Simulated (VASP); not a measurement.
# MgSe in VASP 6.6.1, single-point calculation

INCAR

```
EDIFF = 1E-7
LREAL = .FALSE.
GGA = PE
LASPH = .TRUE.
NSW = 0
LWAVE = .FALSE.
ISMEAR = -1
SIGMA = 0.02
IBRION = -1
PREC = Accurate
NBANDS = 11
ENCUT = 520
NELM = 85
ISIF = 2
LCHARG = .FALSE.
```

KPOINTS

```
KPOINTS created by Atomic Simulation Environment
0
Gamma
4 4 4
0 0 0
```

POSCAR

```
Mg Se
 1.0000000000000000
     0.0000000000000000    5.7877500000000000    5.7877500000000000
     5.7877500000000000    0.0000000000000000    5.7877500000000000
     5.7877500000000000    5.7877500000000000    0.0000000000000000
 Mg  Se
   1   1
Cartesian
  0.0000000000000000  0.0000000000000000  0.0000000000000000
  2.8938750000000000  2.8938750000000000  2.8938750000000000
```

The recommended PBE PAW datasets give the neutral cell 8 valence electrons.

Command

```
mpirun -np 1 vasp_std
```

OSZICAR

```
N       E                     dE             d eps       ncg     rms          rms(c)
DAV:   1     0.322773450750E+02    0.32277E+02   -0.18676E+03   176   0.420E+02
DAV:   2     0.386786110077E+01   -0.28409E+02   -0.27711E+02   248   0.595E+01
DAV:   3    -0.352835596633E+01   -0.73962E+01   -0.69876E+01   211   0.346E+01
DAV:   4    -0.374756788640E+01   -0.21921E+00   -0.21918E+00   209   0.749E+00
DAV:   5    -0.374967682487E+01   -0.21089E-02   -0.21089E-02   212   0.805E-01    0.546E+00
DAV:   6    -0.147971143111E+01    0.22700E+01   -0.35376E+01   182   0.668E+00    0.312E+00
DAV:   7    -0.888699297653E+00    0.59101E+00   -0.15359E+00   176   0.274E+00    0.122E+00
DAV:   8    -0.104799447764E+01   -0.15930E+00   -0.30582E+00   182   0.213E+00    0.262E+00
DAV:   9    -0.138712482921E+01   -0.33913E+00   -0.60499E-01   188   0.619E-01    0.381E+00
DAV:  10    -0.970586933037E+00    0.41654E+00   -0.92702E-01   182   0.660E-01    0.201E+00
...
DAV:  17    -0.853702581077E+00    0.18419E-02   -0.56432E-03   176   0.874E-02    0.161E-01
DAV:  18    -0.852749649005E+00    0.95293E-03   -0.13927E-02   182   0.146E-01    0.431E-02
DAV:  19    -0.852744516018E+00    0.51330E-05   -0.12470E-04   182   0.433E-02    0.350E-02
DAV:  20    -0.852793423467E+00   -0.48907E-04   -0.39498E-05   176   0.142E-02    0.410E-02
DAV:  21    -0.852726162743E+00    0.67261E-04   -0.29466E-04   185   0.129E-02    0.138E-02
DAV:  22    -0.852721692514E+00    0.44702E-05   -0.13407E-05   212   0.720E-03    0.803E-03
DAV:  23    -0.852718791475E+00    0.29010E-05   -0.23103E-05   182   0.465E-03    0.817E-04
DAV:  24    -0.852718905162E+00   -0.11369E-06   -0.10717E-06   194   0.218E-03    0.108E-03
DAV:  25    -0.852718894261E+00    0.10901E-07   -0.27626E-08   124   0.427E-04
   1 F= -.85271889E+00 E0= -.84543237E+00  d E =-.145730E-01
```

From OUTCAR

```
k-points           NKPTS =      8   k-points in BZ     NKDIM =      8   number of bands    NBANDS=     11

   NELECT =       8.0000    total number of electrons

   dimension x,y,z NGX =    64 NGY =   64 NGZ =   64
   dimension x,y,z NGXF=   128 NGYF=  128 NGZF=  128

  energy-cutoff  :      520.00
  volume of cell :      387.76
      direct lattice vectors                 reciprocal lattice vectors
     0.000000000  5.787750000  5.787750000    -0.086389357  0.086389357  0.086389357
     5.787750000  0.000000000  5.787750000     0.086389357 -0.086389357  0.086389357
     5.787750000  5.787750000  0.000000000     0.086389357  0.086389357 -0.086389357

 k-points in reciprocal lattice and weights: KPOINTS created by Atomic Simulation Env
   0.00000000  0.00000000  0.00000000       0.016
   0.25000000  0.00000000  0.00000000       0.125
   0.50000000  0.00000000  0.00000000       0.062
   0.25000000  0.25000000  0.00000000       0.094
   0.50000000  0.25000000  0.00000000       0.375
  -0.25000000  0.25000000  0.00000000       0.188
   0.50000000  0.50000000  0.00000000       0.047
  -0.25000000  0.50000000  0.25000000       0.094

 E-fermi :  -4.2346

 k-point     1 :       0.0000    0.0000    0.0000
  band No.  band energies     occupation
      1     -14.8317      2.00000
      2      -4.6320      2.00000
      3      -4.2941      1.90265
      4      -4.2941      1.90265
      5      -4.2941      1.90265
      6      -0.6742      0.00000
      7      -0.6742      0.00000
      8      -0.6742      0.00000
      9       0.3362      0.00000
     10       2.4383      0.00000
     11       2.4383      0.00000

 k-point     2 :       0.2500    0.0000    0.0000
  band No.  band energies     occupation
      1     -14.8316      2.00000
      2      -4.6919      2.00000
      3      -4.2975      1.91736
      4      -4.2975      1.91736
      5      -4.2122      0.49109
      6      -0.9002      0.00000
      7      -0.6699      0.00000
      8      -0.6699      0.00000
      9       0.8078      0.00000
     10       2.0182      0.00000
     11       2.1425      0.00000

 k-point     3 :       0.5000    0.0000    0.0000
  band No.  band energies     occupation
      1     -14.8316      2.00000
      2      -4.7351      2.00000
      3      -4.3009      1.92983
      4      -4.3009      1.92983
      5      -4.1476      0.02552
      6      -1.0314      0.00000
      7      -0.6669      0.00000
      8      -0.6669      0.00000
      9       1.1280      0.00000
     10       1.7930      0.00000
     11       2.0603      0.00000

 k-point     4 :       0.2500    0.2500    0.0000
  band No.  band energies     occupation
      1     -14.8316      2.00000
      2      -4.7067      2.00000
      3      -4.3027      1.93560
      4      -4.3027      1.93560
      5      -4.1816      0.13213
      6      -0.9385      0.00000
      7      -0.6786      0.00000
      8      -0.6786      0.00000
      9       0.9615      0.00000
     10       1.6330      0.00000
     11       2.0879      0.00000

 k-point     5 :       0.5000    0.2500    0.0000
  band No.  band energies     occupation
      1     -14.8315      2.00000
      2      -4.7446      2.00000
      3      -4.3138      1.96252
      4      -4.3061      1.94543
      5      -4.1145      0.00491
      6      -0.9974      0.00000
      7      -0.7612      0.00000
      8      -0.6740      0.00000
      9       1.3031      0.00000
     10       1.5346      0.00000
     11       1.9950      0.00000

 ...

  Total       -1.3317059     -1.3317059     -1.3317059      0.0000000     -0.0000000      0.0000000
  in kB       -5.5024945     -5.5024945     -5.5024945      0.0000000     -0.0000000      0.0000000
  external PRESSURE =      -5.5024945 kB  Pullay stress =       0.0000000 kB

 POSITION                                       TOTAL-FORCE (eV/Angst)
 -----------------------------------------------------------------------------------
      0.00000      0.00000      0.00000         0.000000      0.000000      0.000000
      2.89387      2.89387      2.89387        -0.000000     -0.000000     -0.000000
 -----------------------------------------------------------------------------------
    total drift:                               -0.000000     -0.000000     -0.000000

  FREE ENERGIE OF THE ION-ELECTRON SYSTEM (eV)
  ---------------------------------------------------
  free  energy   TOTEN  =        -0.8527188943 eV

  energy  without entropy=       -0.8381458496  energy(sigma->0) =       -0.84543237
```

It converged. Results: gap between bands v and c on the k mesh 0.00 eV; least direct gap on the k mesh 0.00 eV; pressure -0.6 GPa. Band v is the last that the valence electrons fill when counted band by band, and c is the next.

These settings aren't sound, so the numbers aren't properties of the crystal.

The fault: cell typed in bohr.

On sound settings PBE gives a gap of 2.27 eV on its mesh and a pressure of -2.6 GPa for the intended cell.

The run took about 86 s on one core of a shared host (Intel Xeon Platinum 8488C) and held 0.53 GiB at most.
